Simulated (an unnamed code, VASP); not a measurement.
## Ga26N27 (V_Ga): VASP beside the unnamed code

Wanted: the spread between two codes on one cell, functional and k mesh. Of the first pair: The structure shown is the start of the unnamed-code relaxation below; VASP solves that cell, so the two are compared at the walk's first step.

Program: the unnamed code. Level of theory: plane waves, with VASP 6.6.1 beside it; r2SCAN. Results are calculated unless marked as measured.

## (1) The structure

The cell holds 53 atoms: 26 Ga and 27 N. Its edges and angles: a = 9.542 Å, b = 9.542 Å, c = 9.542 Å, α = 60.0°, β = 60.0°, γ = 60.0°. It derives from GaN (GaN (F-43m)). Nearest the centre at fractional (0.333, 0.667, 0.667): N35 at 1.90 Å, N41 at 1.92 Å, N44 at 1.94 Å, N43 at 1.94 Å, Ga15 at 3.13 Å, Ga9 at 3.14 Å, Ga17 at 3.14 Å, Ga3 at 3.17 Å. The cell carries charge +1.

As a file:

```cif
data_structure
_symmetry_space_group_name_H-M 'P 1'
_symmetry_Int_Tables_number 1
_cell_length_a 9.5421
_cell_length_b 9.5421
_cell_length_c 9.5421
_cell_angle_alpha 60.000
_cell_angle_beta 60.000
_cell_angle_gamma 60.000
_cell_volume 614.35
loop_
_atom_site_label
_atom_site_type_symbol
_atom_site_fract_x
_atom_site_fract_y
_atom_site_fract_z
_atom_site_occupancy
Ga1 Ga 0.00016 0.99440 0.00063 1
Ga2 Ga 0.00463 0.00184 0.33222 1
Ga3 Ga 0.00474 0.00164 0.66131 1
Ga4 Ga 0.99767 0.33737 0.00313 1
Ga5 Ga 0.00278 0.33652 0.33345 1
Ga6 Ga 0.00609 0.33065 0.66340 1
Ga7 Ga 0.99822 0.66840 0.00496 1
Ga8 Ga 0.99867 0.66637 0.32906 1
Ga9 Ga 0.00520 0.66417 0.66832 1
Ga10 Ga 0.32725 0.00375 0.00191 1
Ga11 Ga 0.33706 0.00040 0.32725 1
Ga12 Ga 0.32849 0.00497 0.66477 1
Ga13 Ga 0.32885 0.33804 0.00239 1
Ga14 Ga 0.33162 0.33071 0.33128 1
Ga15 Ga 0.33274 0.33721 0.66916 1
Ga16 Ga 0.33265 0.66590 0.00586 1
Ga17 Ga 0.32944 0.66686 0.33924 1
Ga18 Ga 0.66211 0.00537 0.99803 1
Ga19 Ga 0.66367 0.00403 0.33663 1
Ga20 Ga 0.67116 0.99942 0.66106 1
Ga21 Ga 0.67240 0.33000 0.00081 1
Ga22 Ga 0.67214 0.32935 0.33058 1
Ga23 Ga 0.66969 0.33351 0.66056 1
Ga24 Ga 0.66169 0.67196 0.99883 1
Ga25 Ga 0.67092 0.66469 0.32830 1
Ga26 Ga 0.66657 0.67206 0.66159 1
N27 N 0.08296 0.08478 0.07769 1
N28 N 0.08386 0.08525 0.42034 1
N29 N 0.08518 0.08724 0.74399 1
N30 N 0.08545 0.41420 0.07881 1
N31 N 0.08514 0.41091 0.41634 1
N32 N 0.07726 0.41746 0.75133 1
N33 N 0.08957 0.74901 0.07991 1
N34 N 0.08338 0.75210 0.42050 1
N35 N 0.08930 0.74999 0.74616 1
N36 N 0.41365 0.08757 0.08641 1
N37 N 0.41824 0.07762 0.42111 1
N38 N 0.41983 0.07884 0.74721 1
N39 N 0.41288 0.42233 0.08424 1
N40 N 0.41342 0.42151 0.41274 1
N41 N 0.42024 0.42044 0.74700 1
N42 N 0.41189 0.75346 0.08710 1
N43 N 0.42204 0.74575 0.41802 1
N44 N 0.41028 0.75208 0.75268 1
N45 N 0.74912 0.08606 0.07767 1
N46 N 0.74535 0.08817 0.41880 1
N47 N 0.74429 0.08694 0.75294 1
N48 N 0.75463 0.41295 0.08598 1
N49 N 0.75364 0.41097 0.41958 1
N50 N 0.74656 0.41999 0.74606 1
N51 N 0.75270 0.74505 0.08125 1
N52 N 0.74475 0.75463 0.41868 1
N53 N 0.75542 0.75142 0.74672 1
```

## (2) the unnamed code: relaxation, r2SCAN

The unnamed code runs on its PAW soft_1 files.

The two programs are compared at the cell with which this relaxation starts, whose forces are those of its first step.

The input, input.yaml:

```yaml
crystal:
  lattice:
    - [0.0, 2.24909694, 2.24909694]
    - [2.24909694, 0.0, 2.24909694]
    - [2.24909694, 2.24909694, 0.0]
  atoms:
    - { symbol: Ga, position: [0.0, 0.0, 0.0] }
    - { symbol: "N", position: [0.25, 0.25, 0.25] }
  supercell: [3, 3, 3]
  defects: [{ vacancy: 34 }]
total_charge: 1
basis:
  ecutwfc: 500
  xc_grid: 2
hamiltonian:
  xc: r2scan
  pseudopotentials: { kind: paw, paw: { folder: soft_1 } }
kpoints:
  mp_grid: { grid: [2, 2, 2], shift: [0.5, 0.5, 0.5] }
scf:
  occupations: { method: fixed }
  max_iter: 80
output:
  forces: true
  charged_corrections: { epsilon: 6.0, static_epsilon: 10.56 }
relax:
  f_tol: 0.02
  max_steps: 80
  random_displacement: { amplitude: 0.05, seed: 1289 }
checkpoint:
  write: "../qp1.relax.run"
  compress: false
  write_wavefunctions: true
  write_every: 100000
```

On the command line:

```
$ dft run input.yaml --threads 4 --pin off --max-ram 15073MiB --backend cpu --events-out ev --progress --plain --runs-dir out
```

Numbers of over 12 decimals in the logs are rounded to 6 here.

What it wrote:

```text
Engine: dft, aarch64-unknown-linux-gnu
Pseudopotentials: kind: paw
Pseudopotential: Ga, paw, valence charge 13, recommended cutoff 500 eV (meta_gga), soft_1/Ga.paw
Pseudopotential: N, paw, valence charge 5, recommended cutoff 500 eV (meta_gga), soft_1/N.paw
Functional definition: r2SCAN
  parameter k0 = 0.174
  parameter k1 = 0.065
  parameter a1 = 4.9479
  exchange = r2scan_x(k0 = k0, k1 = k1, a1 = a1)
  correlation = r2scan_c
Crystal: 53 atoms, lattice volume = 614.353 Å³
Basis set: ecut = 500 eV, 15593 PW (Γ), exchange–correlation on 144×144×144 points (8 copies of the dense FFT grid, shifted against one another)
Bands: 289, of which v1, the nominal top of the filled ones, is band 236 counted from 1 (235 counted from 0)
Symmetry: 1 space group operations
k-points: 4 of 8 (time reversal used)
Non-local potential: Ga, projectors of the file, l = 0: 2, l = 1: 2, l = 2: 3, l = 3: 1
Non-local potential: N, projectors of the file, l = 0: 2, l = 1: 2, l = 2: 1
PAW form: soft (Blöchl's): semilocal exchange-correlation on the pseudo side does not see the compensation charge
PAW frozen core: Ga, regenerated for the run's functional (the file was generated under x = pbe(κ = 0.804, μ = 0.219515), c = pbe(β = 0.066725))
PAW frozen core: N, regenerated for the run's functional (the file was generated under x = pbe(κ = 0.804, μ = 0.219515), c = pbe(β = 0.066725))
PAW one-centre angular grid: Ga, 590 points (default); XC on 160 Gauss nodes
PAW one-centre angular grid: N, 302 points (default); XC on 160 Gauss nodes
Initial density: superposition of atomic densities (chi_scale 0.1, normalization cell, long waves kept (reshape's long-wave potential 0.23 eV rms))
Initial wavefunctions: pseudopotential atomic-orbital guess
Functional: x = r2scan, c = r2scan; τ floored in thin density (d = 2e-4 eV/Å³)
SCF iter   1: F=—  HF=-108985.936314 eV  |F-HF|=—  |Δ(HF+E_count)|=         —  Δρ=1.22e-1  dr2=7.20e1  dr2_τ=7.06e0  ethr=3.10e-3  ⟨swp⟩=4.0  Hψ=3045  notcnv=0  defer=201
preconditioner: auto → Resta (q_TF=auto, 2.611 Å⁻¹)  ε∞=4.4  [insulator: Δε(μ)=0.006 eV  Ē_g=17.759 eV  n_scr=168 (ndim 8)  ℏωp=32.5 eV  f_vac=0.000  ε∞_Penn≈4.4]
SCF iter   2: F=—  HF=-108970.658772 eV  |F-HF|=—  |Δ(HF+E_count)|=    1.53e1  Δρ=5.42e-2  dr2=1.10e1  dr2_τ=1.39e0  ethr=3.10e-3  ⟨swp⟩=2.5  Hψ=2223  notcnv=0  defer=204
SCF iter   3: F=—  HF=-108971.838026 eV  |F-HF|=—  |Δ(HF+E_count)|=    1.18e0  Δρ=3.81e-2  dr2=1.22e1  dr2_τ=9.39e-1  ethr=2.32e-3  ⟨swp⟩=3.0  Hψ=2124  notcnv=0  defer=204
SCF iter   4: F=—  HF=-108971.308806 eV  |F-HF|=—  |Δ(HF+E_count)|=   5.29e-1  Δρ=3.07e-2  dr2=9.79e0  dr2_τ=6.50e-1  ethr=2.32e-3  ⟨swp⟩=3.0  Hψ=1839  notcnv=0  defer=204
SCF iter   5: F=—  HF=-108970.766957 eV  |F-HF|=—  |Δ(HF+E_count)|=   5.42e-1  Δρ=1.11e-2  dr2=1.20e0  dr2_τ=9.99e-2  ethr=2.07e-3  ⟨swp⟩=2.0  Hψ=1268  notcnv=0  defer=204
SCF iter   6: F=—  HF=-108970.713735 eV  |F-HF|=—  |Δ(HF+E_count)|=   5.32e-2  Δρ=5.66e-3  dr2=2.59e-1  dr2_τ=2.43e-2  ethr=2.55e-4  ⟨swp⟩=2.0  Hψ=1103  notcnv=0  defer=204
SCF iter   7: F=—  HF=-108970.716011 eV  |F-HF|=—  |Δ(HF+E_count)|=   2.28e-3  Δρ=3.20e-3  dr2=6.45e-2  dr2_τ=6.35e-3  ethr=5.49e-5  ⟨swp⟩=2.0  Hψ=1814  notcnv=0  defer=204
SCF iter   8: F=—  HF=-108970.728724 eV  |F-HF|=—  |Δ(HF+E_count)|=   1.27e-2  Δρ=2.49e-3  dr2=5.10e-2  dr2_τ=3.36e-3  ethr=1.37e-5  ⟨swp⟩=2.0  Hψ=1822  notcnv=0  defer=204
SCF iter   9: F=—  HF=-108970.729937 eV  |F-HF|=—  |Δ(HF+E_count)|=   1.21e-3  Δρ=1.32e-3  dr2=1.67e-2  dr2_τ=9.60e-4  ethr=1.08e-5  ⟨swp⟩=2.0  Hψ=1107  notcnv=0  defer=204
SCF iter  10: F=—  HF=-108970.728893 eV  |F-HF|=—  |Δ(HF+E_count)|=   1.04e-3  Δρ=6.92e-4  dr2=4.55e-3  dr2_τ=1.54e-4  ethr=3.53e-6  ⟨swp⟩=2.0  Hψ=1814  notcnv=0  defer=204
SCF iter  11: F=—  HF=-108970.728522 eV  |F-HF|=—  |Δ(HF+E_count)|=   3.71e-4  Δρ=1.65e-4  dr2=1.20e-4  dr2_τ=1.07e-5  ethr=9.65e-7  ⟨swp⟩=2.0  Hψ=1361  notcnv=0  defer=190
SCF iter  12: F=—  HF=-108970.728609 eV  |F-HF|=—  |Δ(HF+E_count)|=   8.63e-5  Δρ=7.56e-5  dr2=4.37e-5  dr2_τ=3.46e-6  ethr=2.53e-8  ⟨swp⟩=2.0  Hψ=1892  notcnv=0  defer=190
SCF iter  13: F=—  HF=-108970.728624 eV  |F-HF|=—  |Δ(HF+E_count)|=   1.53e-5  Δρ=4.50e-5  dr2=1.76e-5  dr2_τ=1.25e-6  ethr=9.25e-9  ⟨swp⟩=2.0  Hψ=1831  notcnv=0  defer=191
SCF iter  14: F=—  HF=-108970.728625 eV  |F-HF|=—  |Δ(HF+E_count)|=   1.30e-6  Δρ=5.97e-5  dr2=3.83e-5  dr2_τ=2.31e-6  ethr=2.12e-9  ⟨swp⟩=4.0  Hψ=3115  notcnv=0
SCF iter  15: F=-108970.728621 eV  HF=-108970.728623 eV  |F-HF|=1.18e-6  |Δ(HF+E_count)|=   2.55e-6  Δρ=1.28e-5  dr2=1.46e-6  dr2_τ=1.72e-7  ethr=2.12e-9  ⟨swp⟩=2.0  Hψ=3423  notcnv=0
SCF 1 converged in 15 iterations: F = -108970.728621 eV  dr2 = 1.46e-6
  greatest PAW one-centre occupation: 0.994 electrons in one spin orbital (limit 2), on the Ga atom at site 22 (counted from 0), in its partial waves of l = 2
[...]
k-point 3: bands = [... 232 lower, 8.3454, 8.4342, 8.5601, 8.6085, 9.0195, 9.0617, 12.9343, 13.3284, ... 49 higher]
--- Relaxed structure (5 steps of the walk, 5 accepted, 0 SCFs on fresh bases) ---
  F+E_penalty+E_count = -108972.76277276 eV   max|allowed force component| = 1.006e-2 eV/Å
  atoms:
    - { symbol: Ga, position: [0.000210164, 0.000823222, -0.000555196] }
    - { symbol: N, position: [0.083547, 0.084130, 0.082766] }
    - { symbol: Ga, position: [0.000213169, 0.000798978, 0.332799] }
    - { symbol: N, position: [0.083196, 0.084790, 0.415758] }
    - { symbol: Ga, position: [0.00322913, 0.00169932, 0.664143] }
    - { symbol: N, position: [0.083193, 0.084742, 0.749461] }
    - { symbol: Ga, position: [0.000235071, 0.334133, -0.00057725] }
    - { symbol: N, position: [0.083204, 0.417139, 0.083380] }
    - { symbol: Ga, position: [0.000374134, 0.334324, 0.332919] }
    - { symbol: N, position: [0.083499, 0.417446, 0.416071] }
    - { symbol: Ga, position: [0.000345336, 0.334323, 0.665499] }
    - { symbol: N, position: [0.083114, 0.417060, 0.749477] }
    - { symbol: Ga, position: [0.00321458, 0.665521, 0.000303008] }
    - { symbol: N, position: [0.083191, 0.750837, 0.083347] }
    - { symbol: Ga, position: [0.000362759, 0.666888, 0.332926] }
    - { symbol: N, position: [0.083116, 0.750837, 0.415695] }
    - { symbol: Ga, position: [0.00314886, 0.665512, 0.664143] }
    - { symbol: N, position: [0.056287, 0.759794, 0.758385] }
    - { symbol: Ga, position: [0.332753, 0.00107731, -0.000258553] }
    - { symbol: N, position: [0.417096, 0.083875, 0.082519] }
    - { symbol: Ga, position: [0.331593, 0.00168754, 0.335789] }
    - { symbol: N, position: [0.416895, 0.084736, 0.415764] }
    - { symbol: Ga, position: [0.331561, 0.00204904, 0.664129] }
    - { symbol: N, position: [0.417065, 0.083966, 0.749635] }
    - { symbol: Ga, position: [0.331600, 0.337137, 0.000317406] }
    - { symbol: N, position: [0.416895, 0.417139, 0.083340] }
    - { symbol: Ga, position: [0.332922, 0.334319, 0.332932] }
    - { symbol: N, position: [0.416903, 0.417054, 0.415686] }
    - { symbol: Ga, position: [0.331539, 0.337089, 0.664129] }
    - { symbol: N, position: [0.425863, 0.390142, 0.758409] }
    - { symbol: Ga, position: [0.331548, 0.665516, 0.000676622] }
    - { symbol: N, position: [0.417054, 0.750980, 0.082616] }
    - { symbol: Ga, position: [0.331564, 0.665513, 0.335735] }
    - { symbol: N, position: [0.425824, 0.759766, 0.388878] }
    - { symbol: N, position: [0.426564, 0.760545, 0.759154] }
    - { symbol: Ga, position: [0.667205, 0.00111038, -0.000238029] }
    - { symbol: N, position: [0.750228, 0.084162, 0.082793] }
    - { symbol: Ga, position: [0.666897, 0.000837583, 0.332770] }
    - { symbol: N, position: [0.750202, 0.084136, 0.416126] }
    - { symbol: Ga, position: [0.667161, 0.0010941, 0.665328] }
    - { symbol: N, position: [0.749960, 0.083876, 0.749661] }
    - { symbol: Ga, position: [0.666881, 0.334133, -0.000519389] }
    - { symbol: N, position: [0.750214, 0.417456, 0.082780] }
    - { symbol: Ga, position: [0.666848, 0.334150, 0.332817] }
    - { symbol: N, position: [0.750833, 0.417129, 0.415771] }
    - { symbol: Ga, position: [0.667760, 0.337146, 0.664154] }
    - { symbol: N, position: [0.750767, 0.417136, 0.749473] }
    - { symbol: Ga, position: [0.667169, 0.666649, -0.000245142] }
    - { symbol: N, position: [0.749950, 0.751008, 0.082531] }
    - { symbol: Ga, position: [0.667746, 0.665533, 0.335803] }
    - { symbol: N, position: [0.750772, 0.750838, 0.415785] }
    - { symbol: Ga, position: [0.668087, 0.665527, 0.664156] }
    - { symbol: N, position: [0.750041, 0.750987, 0.749639] }
```

Run time: 5 min. Hardware: 4 threads of Arm Neoverse V2, shared host; peak memory 5.1 GiB.

## (3) VASP: single point, r2SCAN, start cell, pair 1

The same cell, functional and mesh now go to VASP, with its own data sets.

Lines of VASP's logs that name or quote its potential files are left out.

The input, INCAR:

```
SYSTEM = Ga26N27
PREC = Accurate
ENCUT = 580
EDIFF = 1E-06
NELM = 120
ISMEAR = 0
SIGMA = 0.01
LREAL = Auto
ALGO = Normal
METAGGA = R2SCAN
LASPH = .TRUE.
NELECT = 472
NBANDS = 280
LORBIT = 11
LWAVE = .FALSE.
LCHARG = .FALSE.
ISIF = 2
ISYM = 0
GGA_COMPAT = .FALSE.
EFERMI = MIDGAP
LMIXTAU = .TRUE.
KPAR = 4
```

The input, POSCAR:

```
Ga26N27
1.0
    0.0000000000      6.7472908298      6.7472908298
    6.7472908298      0.0000000000      6.7472908298
    6.7472908298      6.7472908298      0.0000000000
Ga N
26 27
Direct
    0.0001601383      0.9943991595      0.0006324761
    0.0046346750      0.0018446663      0.3322197837
    0.0047399765      0.0016408067      0.6613086812
    0.9976666190      0.3373699248      0.0031311827
    0.0027821537      0.3365203987      0.3334471652
    0.0060859982      0.3306495979      0.6634028550
    0.9982160247      0.6683955255      0.0049642147
    0.9986690214      0.6663669336      0.3290632575
    0.0051973453      0.6641748686      0.6683165309
    0.3272471953      0.0037457997      0.0019123231
    0.3370618012      0.0003952698      0.3272494184
    0.3284915466      0.0049738481      0.6647672545
    0.3288464298      0.3380447883      0.0023934792
    0.3316205802      0.3307064356      0.3312804437
    0.3327445869      0.3372087490      0.6691553119
    0.3326509197      0.6659006723      0.0058628716
    0.3294417798      0.6668600203      0.3392378597
    0.6621050749      0.0053726008      0.9980272823
    0.6636723706      0.0040308771      0.3366335552
    0.6711625620      0.9994172476      0.6610559871
    0.6724000216      0.3300034868      0.0008064718
    0.6721365085      0.3293541891      0.3305816447
    0.6696895264      0.3335089678      0.6605602326
    0.6616872776      0.6719596968      0.9988298266
    0.6709177971      0.6646850733      0.3283036934
    0.6665733868      0.6720628493      0.6615939067
    0.0829630016      0.0847798790      0.0776911079
    0.0838598060      0.0852535506      0.4203400404
    0.0851821145      0.0872396811      0.7439859385
    0.0854494811      0.4141952038      0.0788065186
    0.0851370594      0.4109058836      0.4163381379
    0.0772586380      0.4174575502      0.7513328872
    0.0895695050      0.7490147716      0.0799117029
    0.0833770937      0.7521038633      0.4205009939
    0.0893046580      0.7499898296      0.7461564392
    0.4136486140      0.0875673681      0.0864089773
    0.4182389008      0.0776199683      0.4211062739
    0.4198260563      0.0788429776      0.7472098991
    0.4128844554      0.4223263191      0.0842404032
    0.4134162985      0.4215085835      0.4127373594
    0.4202407413      0.4204397841      0.7470022602
    0.4118890930      0.7534553687      0.0870988838
    0.4220387222      0.7457499798      0.4180243702
    0.4102816330      0.7520792609      0.7526783161
    0.7491234078      0.0860560949      0.0776653198
    0.7453475961      0.0881651636      0.4188026085
    0.7442943585      0.0869440068      0.7529353081
    0.7546321373      0.4129496668      0.0859759146
    0.7536401836      0.4109715395      0.4195806245
    0.7465600827      0.4199925676      0.7460561768
    0.7526996580      0.7450493282      0.0812507588
    0.7447523942      0.7546264313      0.4186772249
    0.7554233438      0.7514229234      0.7467199988
```

The input, KPOINTS:

```
Points of the shifted mesh
8
Reciprocal
 0.2500000000  0.2500000000  0.2500000000 1
 0.2500000000  0.2500000000  0.7500000000 1
 0.2500000000  0.7500000000  0.2500000000 1
 0.2500000000  0.7500000000  0.7500000000 1
 0.7500000000  0.2500000000  0.2500000000 1
 0.7500000000  0.2500000000  0.7500000000 1
 0.7500000000  0.7500000000  0.2500000000 1
 0.7500000000  0.7500000000  0.7500000000 1
```

PAW data sets: Ga_d and N (PBE family, release 64).

On the command line:

```
$ mpirun -np 8 vasp_std
```

What it wrote:

```text
[banner, memory and clock lines left out]
running    8 mpi-ranks, on    1 nodes
[...]
|                                                                             |
|           W    W    AA    RRRRR   N    N  II  N    N   GGGG   !!!           |
|           W    W   A  A   R    R  NN   N  II  NN   N  G    G  !!!           |
|           W    W  A    A  R    R  N N  N  II  N N  N  G       !!!           |
|           W WW W  AAAAAA  RRRRR   N  N N  II  N  N N  G  GGG   !            |
|           WW  WW  A    A  R   R   N   NN  II  N   NN  G    G                |
|           W    W  A    A  R    R  N    N  II  N    N   GGGG   !!!           |
|                                                                             |
|     For optimal performance we recommend to set                             |
|       NCORE = 2 up to number-of-cores-per-socket                            |
|     NCORE specifies how many cores store one orbital (NPAR=cpu/NCORE).      |
|     This setting can greatly improve the performance of VASP for DFT.       |
[...]
DAV:   5    -0.700072441408E+03   -0.41123E+02   -0.40614E+02  7528   0.466E+01BRMIX: very serious problems
 the old and the new charge density differ
 old charge density:   473.00000 new  472.00000
BRMIX: very serious problems
 the old and the new charge density differ
 old charge density:   473.00000 new  472.00000
BRMIX: very serious problems
 the old and the new charge density differ
 old charge density:   473.00000 new  472.00000
BRMIX: very serious problems
 the old and the new charge density differ
 old charge density:   473.00000 new  472.00000
    0.356E+01
DAV:   6    -0.607768012863E+03    0.92304E+02   -0.14997E+02  7048   0.570E+01    0.124E+01
DAV:   7    -0.572011672680E+03    0.35756E+02   -0.40305E+01  5256   0.225E+01    0.971E+00
DAV:   8    -0.574087268728E+03   -0.20756E+01   -0.10957E+01  5224   0.187E+01    0.775E+00
DAV:   9    -0.573804336094E+03    0.28293E+00   -0.62483E+00  5536   0.807E+00    0.604E+00
[...]
DAV:  25    -0.574437922726E+03    0.19646E-05   -0.55010E-06  4488   0.242E-02    0.304E-03
DAV:  26    -0.574437925623E+03   -0.28973E-05   -0.97482E-06  4672   0.221E-02    0.234E-03
DAV:  27    -0.574437925521E+03    0.10220E-06   -0.15609E-06  2624   0.777E-03
   1 F= -.57443793E+03 E0= -.57443793E+03  d E =-.160567E-41
```

Parts of OUTCAR (step 3):

```text
  Total       -8.5071576     -7.9698370     -7.6968995      1.5200550     -0.2378706     -0.7034038
  in kB      -22.1858860    -20.7846032    -20.0728072      3.9641639     -0.6203447     -1.8344125
  external PRESSURE =     -21.0144321 kB  Pullay stress =       0.0000000 kB

 POSITION                                       TOTAL-FORCE (eV/Angst)
 -----------------------------------------------------------------------------------
      6.71377      0.00535      6.71058         0.293813     -0.658651      0.823935
      2.25403      2.27286      0.04372         0.082416     -0.346983     -0.361706
      4.47311      4.49402      0.04305         0.146222      0.771811     -0.538461
      2.29746      6.75267      9.00788        -1.227545     -0.402732     -0.200295
      4.52047      2.26864      2.28937        -0.827774     -0.563181     -0.840106
      6.70716      4.51724      2.27205         1.070654     -0.729598     -0.484029
      4.54335      6.76875     11.24511        -1.751576     -0.075197      0.808680
      6.71646      8.95860     11.23448         0.930430      0.863205      0.105156
      8.99071      4.54439      4.51645        -0.288236      0.186506      0.366405
      0.03818      2.22094      2.23331        -0.432553      0.021047      0.487254
      2.21071      4.48230      2.27692         1.075050      1.459669     -1.262010
      4.51894      6.70181      2.24999        -0.829067      0.405416     -0.654551
      2.29704      2.23497      4.49971        -0.257831     -0.385186      1.314624
      4.46662      4.47279      4.46891         0.303209      0.839777      0.529068
[...]
-----------------------------------------------------------------------------------
    total drift:                                0.033013      0.065567     -0.004706

  FREE ENERGIE OF THE ION-ELECTRON SYSTEM (eV)
  ---------------------------------------------------
  free  energy   TOTEN  =      -574.4379255210 eV

  energy  without entropy=     -574.4379255210  energy(sigma->0) =     -574.43792552

[... 2 further parts left out ...]
```

The run ends at a pressure of -2.10 GPa, with forces up to 2.2 eV/Å.

(Continued in part 2 of 2.)

[Lines on the potential files, build, host, timing and source positions are cut from VASP's logs without a mark.]

[Logs are printed without paths, hosts, clocks, repeated set-up lines and the standing remarks that a program may print on its own settings, such as how far it seeks lower states.]

[Hosts, paths, dates, database ids (printed as entryN), source tags and the programs' standing remarks are cut or masked in the printed files.]

[VASP runs that did not converge can be left out without a line of their own.]
